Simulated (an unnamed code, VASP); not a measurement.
**NiTeS in VASP and in the unnamed code**

```
Ni S Te
1.0
     3.44710    0.00000    0.00000
    -1.72355    2.98528    0.00000
     0.00000    0.00000   18.24843
Ni S Te
1 1 1
Direct
  0.00000 0.00000 0.31197
  0.33333 0.66667 0.36981
  0.33333 0.66667 0.21920
```

Alike in both runs: task single point; functional PBE; dispersion D3(BJ); k mesh 9 × 9 × 1; occupations gaussian, width 0.1 eV; no spin polarisation.

|  | VASP | unnamed code |
| --- | --- | --- |
| version | VASP 6.6.1 | unnamed code |
| potentials or method | VASP PAW PBE potentials, release 64 (Ni, S, Te) | scalar-relativistic, plane waves, PAW |
| plane-wave cutoff (eV) | 520 | 420 |
| valence electrons in the cell | 22 | 40 |

VASP gave:

- gap on the k mesh at the Fermi level (eV): none
- rms of the force components (eV/Å): 0.033
- work function, face that differs most (eV): 3.76

**Question.** Estimate the unnamed code's values.

**Answer.** gap on the k mesh at the Fermi level (eV): none; rms of the force components (eV/Å): 0.020; work function, face that differs most (eV): 3.81.

Atom by atom the forces differ by 0.013 eV/Å (rms over components). A gap of «none» marks a metal or a gap that the smearing closes. With one functional, cell and mesh, what is left measures potentials, basis and numerics. The two sets of potentials don't hold the same shells in valence.

Caveats: the run has no spin polarisation. Spin-orbit coupling is left out, which matters for the levels of Te. Spin polarisation is off, so any magnetic state and its effect on volume and gap are missing.
